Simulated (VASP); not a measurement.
Level of theory: PBE GGA, VASP's PBE PAW potentials (set 64) (plane waves; VASP).

VASP input:

### POSCAR
```
Ga31ZnAs32
1
   11.5222104216     0.0000000000     0.0000000000
    0.0000000000    11.5222104216    -0.0000000000
   -0.0000000000    -0.0000000000    11.5222104216
Ga As Zn
31 32 1
Direct
  0.5000000000   0.0000000000   0.0000000000
  0.7500000000   0.2500000000   0.0000000000
  0.7500000000   0.0000000000   0.2500000000
  0.0000000000   0.0000000000   0.0000000000
  0.2500000000   0.2500000000   0.0000000000
  0.5000000000   0.5000000000   0.0000000000
  0.7500000000   0.7500000000   0.0000000000
  0.2500000000   0.0000000000   0.2500000000
  0.5000000000   0.2500000000   0.2500000000
  0.7500000000   0.5000000000   0.2500000000
  0.5000000000   0.0000000000   0.5000000000
  0.7500000000   0.2500000000   0.5000000000
  0.7500000000   0.0000000000   0.7500000000
  0.0000000000   0.5000000000   0.0000000000
  0.2500000000   0.7500000000   0.0000000000
  0.0000000000   0.2500000000   0.2500000000
  0.2500000000   0.5000000000   0.2500000000
  0.5000000000   0.7500000000   0.2500000000
  0.0000000000   0.0000000000   0.5000000000
  0.2500000000   0.2500000000   0.5000000000
  0.7500000000   0.7500000000   0.5000000000
  0.2500000000   0.0000000000   0.7500000000
  0.5000000000   0.2500000000   0.7500000000
  0.7500000000   0.5000000000   0.7500000000
  0.0000000000   0.7500000000   0.2500000000
  0.0000000000   0.5000000000   0.5000000000
  0.2500000000   0.7500000000   0.5000000000
  0.0000000000   0.2500000000   0.7500000000
  0.2500000000   0.5000000000   0.7500000000
  0.5000000000   0.7500000000   0.7500000000
  0.0000000000   0.7500000000   0.7500000000
  0.6250000000   0.1250000000   0.1250000000
  0.8750000000   0.3750000000   0.1250000000
  0.8750000000   0.1250000000   0.3750000000
  0.1250000000   0.1250000000   0.1250000000
  0.3750000000   0.3750000000   0.1250000000
  0.6250000000   0.6250000000   0.1250000000
  0.8750000000   0.8750000000   0.1250000000
  0.3750000000   0.1250000000   0.3750000000
  0.6254130000   0.3791350000   0.3785160000
  0.8750000000   0.6250000000   0.3750000000
  0.6250000000   0.1250000000   0.6250000000
  0.8750000000   0.3750000000   0.6250000000
  0.8750000000   0.1250000000   0.8750000000
  0.1250000000   0.6250000000   0.1250000000
  0.3750000000   0.8750000000   0.1250000000
  0.1250000000   0.3750000000   0.3750000000
  0.3759360000   0.6266890000   0.3753570000
  0.6250000000   0.8750000000   0.3750000000
  0.1250000000   0.1250000000   0.6250000000
  0.3760740000   0.3791450000   0.6264650000
  0.6228940000   0.6213760000   0.6265390000
  0.8750000000   0.8750000000   0.6250000000
  0.3750000000   0.1250000000   0.8750000000
  0.6250000000   0.3750000000   0.8750000000
  0.8750000000   0.6250000000   0.8750000000
  0.1250000000   0.8750000000   0.3750000000
  0.1250000000   0.6250000000   0.6250000000
  0.3750000000   0.8750000000   0.6250000000
  0.1250000000   0.3750000000   0.8750000000
  0.3750000000   0.6250000000   0.8750000000
  0.6250000000   0.8750000000   0.8750000000
  0.1250000000   0.8750000000   0.8750000000
  0.4995300000   0.4975620000   0.5034130000
```

### KPOINTS
```
Regular mesh
0
gamma
 1 1 1
0 0 0
```

INCAR:
```
ALGO=Fast
EDIFF=1E-5
EDIFFG=-0.03
ENCUT=400
GGA=PE
IBRION=2
ISIF=2
ISMEAR=0
ISYM=0
LASPH=.True.
LCHARG=.False.
LMAXMIX=4
LREAL=Auto
LWAVE=.True.
NELECT=268.0
NELM=100
NELMIN=4
NSW=60
PREC=Normal
SIGMA=0.05
SYSTEM=Ga31ZnAs32
```

POTCAR, in this order: Ga As Zn (PBE.64 set). Program: vasp_gam.

The run wrote:

**OSZICAR**
```
       N       E                     dE             d eps       ncg     rms          rms(c)
DAV:   1     0.171341570041E+04    0.17134E+04   -0.96901E+04   336   0.115E+03
DAV:   2    -0.275764838820E+02   -0.17410E+04   -0.16531E+04   424   0.224E+02
DAV:   3    -0.247294445544E+03   -0.21972E+03   -0.21326E+03   392   0.855E+01
DAV:   4    -0.256098614200E+03   -0.88042E+01   -0.86901E+01   392   0.185E+01
DAV:   5    -0.256325259488E+03   -0.22665E+00   -0.22459E+00   416   0.282E+00    0.214E+01
RMM:   6    -0.250095199683E+03    0.62301E+01   -0.97875E+00   336   0.496E+00    0.128E+01
RMM:   7    -0.249310163046E+03    0.78504E+00   -0.12712E+01   336   0.526E+00    0.329E+00
RMM:   8    -0.249258545570E+03    0.51617E-01   -0.11417E+00   343   0.271E+00    0.196E+00
RMM:   9    -0.249217637896E+03    0.40908E-01   -0.73380E-01   336   0.151E+00    0.699E-01
RMM:  10    -0.249196961073E+03    0.20677E-01   -0.59557E-02   336   0.630E-01    0.250E-01
RMM:  11    -0.249202315219E+03   -0.53541E-02   -0.35232E-02   345   0.298E-01    0.224E-01
RMM:  12    -0.249201033051E+03    0.12822E-02   -0.70422E-03   336   0.174E-01    0.290E-02
RMM:  13    -0.249201192429E+03   -0.15938E-03   -0.20720E-03   339   0.744E-02    0.438E-02
RMM:  14    -0.249201174001E+03    0.18428E-04   -0.28784E-04   342   0.422E-02    0.146E-02
RMM:  15    -0.249201178887E+03   -0.48856E-05   -0.84073E-05   292   0.161E-02
   1 F= -.24920118E+03 E0= -.24920118E+03  d E =-.249201E+03
       N       E                     dE             d eps       ncg     rms          rms(c)
DAV:   1    -0.249276735215E+03   -0.75561E-01   -0.36248E+00   384   0.326E+00    0.523E-01
RMM:   2    -0.249286969194E+03   -0.10234E-01   -0.13526E-01   336   0.669E-01    0.217E-01
RMM:   3    -0.249288275112E+03   -0.13059E-02   -0.20002E-02   345   0.269E-01    0.990E-02
RMM:   4    -0.249288399328E+03   -0.12422E-03   -0.40418E-03   361   0.109E-01    0.616E-02
RMM:   5    -0.249288426464E+03   -0.27135E-04   -0.76250E-04   351   0.560E-02    0.254E-02
RMM:   6    -0.249288443357E+03   -0.16893E-04   -0.17168E-04   325   0.263E-02    0.139E-02
RMM:   7    -0.249288446556E+03   -0.31989E-05   -0.38191E-05   239   0.130E-02
   2 F= -.24928845E+03 E0= -.24928845E+03  d E =-.872677E-01
       N       E                     dE             d eps       ncg     rms          rms(c)
DAV:   1    -0.249297529620E+03   -0.90863E-02   -0.85126E-01   368   0.158E+00    0.253E-01
RMM:   2    -0.249299951194E+03   -0.24216E-02   -0.32073E-02   336   0.330E-01    0.104E-01
RMM:   3    -0.249300242258E+03   -0.29106E-03   -0.46334E-03   342   0.133E-01    0.473E-02
RMM:   4    -0.249300278109E+03   -0.35851E-04   -0.10142E-03   356   0.554E-02    0.294E-02
RMM:   5    -0.249300285632E+03   -0.75231E-05   -0.19248E-04   334   0.293E-02    0.143E-02
RMM:   6    -0.249300289420E+03   -0.37878E-05   -0.39347E-05   247   0.129E-02
   3 F= -.24930029E+03 E0= -.24930029E+03  d E =-.991105E-01
       N       E                     dE             d eps       ncg     rms          rms(c)
DAV:   1    -0.249308505882E+03   -0.82202E-02   -0.49159E-01   352   0.129E+00    0.195E-01
RMM:   2    -0.249310120959E+03   -0.16151E-02   -0.20104E-02   336   0.260E-01    0.654E-02
RMM:   3    -0.249310380188E+03   -0.25923E-03   -0.30282E-03   342   0.106E-01    0.377E-02
RMM:   4    -0.249310387101E+03   -0.69129E-05   -0.46947E-04   344   0.433E-02    0.192E-02
RMM:   5    -0.249310394160E+03   -0.70586E-05   -0.11801E-04   341   0.220E-02    0.813E-03
RMM:   6    -0.249310395958E+03   -0.17984E-05   -0.25635E-05   227   0.106E-02
   4 F= -.24931040E+03 E0= -.24931040E+03  d E =-.101065E-01
       N       E                     dE             d eps       ncg     rms          rms(c)
DAV:   1    -0.249311549855E+03   -0.11557E-02   -0.23890E-01   352   0.897E-01    0.137E-01
RMM:   2    -0.249312344302E+03   -0.79445E-03   -0.98726E-03   336   0.183E-01    0.457E-02
RMM:   3    -0.249312472026E+03   -0.12772E-03   -0.15019E-03   344   0.743E-02    0.266E-02
RMM:   4    -0.249312474997E+03   -0.29709E-05   -0.23020E-04   342   0.306E-02    0.134E-02
RMM:   5    -0.249312478568E+03   -0.35706E-05   -0.58922E-05   275   0.158E-02
   5 F= -.24931248E+03 E0= -.24931248E+03  d E =-.121891E-01
       N       E                     dE             d eps       ncg     rms          rms(c)
DAV:   1    -0.249315229673E+03   -0.27547E-02   -0.95602E-02   352   0.573E-01    0.847E-02
RMM:   2    -0.249315469590E+03   -0.23992E-03   -0.34514E-03   336   0.111E-01    0.364E-02
RMM:   3    -0.249315525483E+03   -0.55893E-04   -0.64924E-04   358   0.464E-02    0.208E-02
RMM:   4    -0.249315525671E+03   -0.18843E-06   -0.73259E-05   294   0.190E-02
   6 F= -.24931553E+03 E0= -.24931553E+03  d E =-.304710E-02
       N       E                     dE             d eps       ncg     rms          rms(c)
DAV:   1    -0.249316368730E+03   -0.84325E-03   -0.66467E-02   352   0.479E-01    0.709E-02
RMM:   2    -0.249316533042E+03   -0.16431E-03   -0.23968E-03   336   0.927E-02    0.311E-02
RMM:   3    -0.249316574225E+03   -0.41183E-04   -0.46640E-04   358   0.390E-02    0.180E-02
RMM:   4    -0.249316575276E+03   -0.10510E-05   -0.54048E-05   268   0.164E-02
   7 F= -.24931658E+03 E0= -.24931658E+03  d E =-.409671E-02
       N       E                     dE             d eps       ncg     rms          rms(c)
DAV:   1    -0.249316612315E+03   -0.38090E-04   -0.51601E-03   392   0.134E-01    0.200E-02
RMM:   2    -0.249316624635E+03   -0.12320E-04   -0.18789E-04   336   0.259E-02    0.950E-03
RMM:   3    -0.249316628158E+03   -0.35230E-05   -0.38075E-05   235   0.110E-02    0.547E-03
RMM:   4    -0.249316628567E+03   -0.40881E-06   -0.51763E-06   179   0.495E-03
   8 F= -.24931663E+03 E0= -.24931663E+03  d E =-.415000E-02
       N       E                     dE             d eps       ncg     rms          rms(c)
DAV:   1    -0.249317758930E+03   -0.11308E-02   -0.94973E-02   336   0.566E-01    0.808E-02
RMM:   2    -0.249318011308E+03   -0.25238E-03   -0.31880E-03   336   0.105E-01    0.290E-02
RMM:   3    -0.249318060389E+03   -0.49081E-04   -0.53679E-04   355   0.434E-02    0.175E-02
RMM:   4    -0.249318060976E+03   -0.58765E-06   -0.66542E-05   288   0.175E-02
   9 F= -.24931806E+03 E0= -.24931806E+03  d E =-.143241E-02
```

### OUTCAR
```
------------------------ aborting loop because EDIFF is reached ----------------------------------------
  FORCE on cell =-STRESS in cart. coord.  units (eV):
  Direction    XX          YY          ZZ          XY          YZ          ZX
  --------------------------------------------------------------------------------------
  Total       38.1513468     38.1421329     38.1584677      0.0376469     -0.0009845      0.0020227
  in kB       39.9588564     39.9492059     39.9663146      0.0394305     -0.0010311      0.0021186
  external PRESSURE =      39.9581256 kB  Pullay stress =       0.0000000 kB
  volume of cell :     1529.70
      direct lattice vectors                 reciprocal lattice vectors
    11.522210422  0.000000000  0.000000000     0.086788903  0.000000000  0.000000000
     0.000000000 11.522210422  0.000000000     0.000000000  0.086788903  0.000000000
     0.000000000  0.000000000 11.522210422     0.000000000  0.000000000  0.086788903
  FREE ENERGIE OF THE ION-ELECTRON SYSTEM (eV)
  ---------------------------------------------------
  free  energy   TOTEN  =      -249.3180609763 eV

  energy  without entropy=     -249.3180609763  energy(sigma->0) =     -249.31806098

 reached required accuracy - stopping structural energy minimisation
```
(Selected blocks of OUTCAR.)

File CONTCAR:
```
Ga31ZnAs32
   1.00000000000000
    11.5222104216000005    0.0000000000000000    0.0000000000000000
     0.0000000000000000   11.5222104216000005    0.0000000000000000
     0.0000000000000000    0.0000000000000000   11.5222104216000005
  Ga              As              Zn
    31    32     1
Direct
     0.5000314184078707    0.0001947757454200    0.0002326072632267
     0.7495569606241449    0.2503105293685269    0.9998417220665070
     0.7495295091869523    0.9995241351061379    0.2505769100566851
     0.9999845616133930    0.9999886781042041    0.0000250059489524
     0.2506025986859943    0.2505317883835658    0.0007316642610814
     0.4999590891777556    0.4999417108695059    0.0002372100536417
     0.7495392249217501    0.7496005040267967    0.0005081725867530
     0.2505882433859990    0.0007574349377701    0.2506378651348211
     0.5023528174704286    0.2515664970442307    0.2516005092386960
     0.7487167137522361    0.4978271505597120    0.2515050794876307
     0.4999757584355504    0.0000869892065777    0.5000383045106049
     0.7487227112222427    0.2514166637852497    0.4977996780964002
     0.7495295918901240    0.0004979228889845    0.7495329466407485
     0.9999249594055584    0.5000334869583984    0.0003276681272997
     0.2503254139131750    0.7496896547213634    0.9998145962434735
     0.0005903929746223    0.2505863299816614    0.2505708949957395
     0.2514630882125954    0.5024138996785584    0.2515107107762045
     0.4977442655001872    0.7487537805928494    0.2514143628745957
     0.9998584063033888    0.0000083066654467    0.5001493841199025
     0.2513344808527766    0.2513772940834412    0.5024210587923730
     0.7485591846969311    0.7486083385019277    0.5024445804852863
     0.2504395356543833    0.9995655644171848    0.7495846943572012
     0.4976999181387329    0.2512985857627664    0.7489227518906291
     0.7488358001888029    0.5022118902942334    0.7490622505939971
     0.9995372085535570    0.7496311095885024    0.2505609039537340
     0.0000524333069912    0.4999834655641817    0.5000037083081194
     0.2513472295042856    0.7487862920616591    0.4977039584517406
     0.9996654171099865    0.2503700299664154    0.7496128974038847
     0.2509562464975482    0.4979272622066405    0.7491510961991953
     0.5023487437441263    0.7488063769665206    0.7489861143299343
     0.0003540069683224    0.7497348430890577    0.7495247739231274
     0.6248538227389654    0.1249251410008784    0.1251502554559153
     0.8751018949821289    0.3750798773490082    0.1250596088760804
     0.8751461069691694    0.1249362775800409    0.3751262280896691
     0.1250657370010032    0.1250929983731194    0.1251118846432554
     0.3752207890734668    0.3752109751152171    0.1259367896995310
     0.6248067857448303    0.6248452597155227    0.1257994543618292
     0.8749246054915273    0.8749798035080940    0.1250914356010216
     0.3752624026473053    0.1258817597057303    0.3752747535912238
     0.6240587686535151    0.3762279504767737    0.3762604781731693
     0.8743307377293946    0.6249094943485993    0.3752807908263390
     0.6248046807396896    0.1257650478827078    0.6248299649356526
     0.8744200707589158    0.3751552715111082    0.6249276438959658
     0.8749597678343711    0.1250258305927936    0.8749864722128816
     0.1248577067855476    0.6248991854577488    0.1250480752031897
     0.3750896741277258    0.8752786013027184    0.1250345151561349
     0.1258284092329475    0.3752292944522335    0.3752111824660674
     0.3760044445616336    0.6242205346526755    0.3760337638484989
     0.6248206517692286    0.8743088877540413    0.3752649523605285
     0.1248705256181094    0.1248157216841808    0.6249376896084498
     0.3756387010240329    0.3760180196395030    0.6245735159605807
     0.6241558101342973    0.6240433278206283    0.6245594441434101
     0.8750129111041988    0.8751727198920176    0.6249173353176156
     0.3750459829331076    0.1248549918139502    0.8752534921883464
     0.6248787911579387    0.3750574918957097    0.8745709194685667
     0.8752652609995988    0.6249852712134577    0.8752895789376159
     0.1248945114188665    0.8752957544373601    0.3751468880297761
     0.1256431738791824    0.6249408948783443    0.6247998307477514
     0.3751926661355242    0.8743375367036402    0.6248683291621799
     0.1247457617056233    0.3750150342357187    0.8754285890907705
     0.3751099951279563    0.6249499107637987    0.8745960007551058
     0.6249441537558084    0.8753339427712646    0.8752898866746123
     0.1250204177468008    0.8750004324507302    0.8749665218155211
     0.4997453501171847    0.5000824678931927    0.5006296475305624
```

The cell is charged, with a uniform compensating background, so the printed pressure isn't a physical stress of the material. The supercell is sampled at Γ alone, which is coarse: total energies, pressure and levels can be off, energies of defects by several tenths of an eV.

The cell is a supercell with a defect, built from GaAs (zinc blende): Zn_Ga, charge -3. Zn on a Ga site is a single acceptor: one added electron fills its hole, and the other two go into the conduction band of the host. So this is not a true charge state of the defect. The run is not spin-polarised, so no state with unpaired spins was tried.
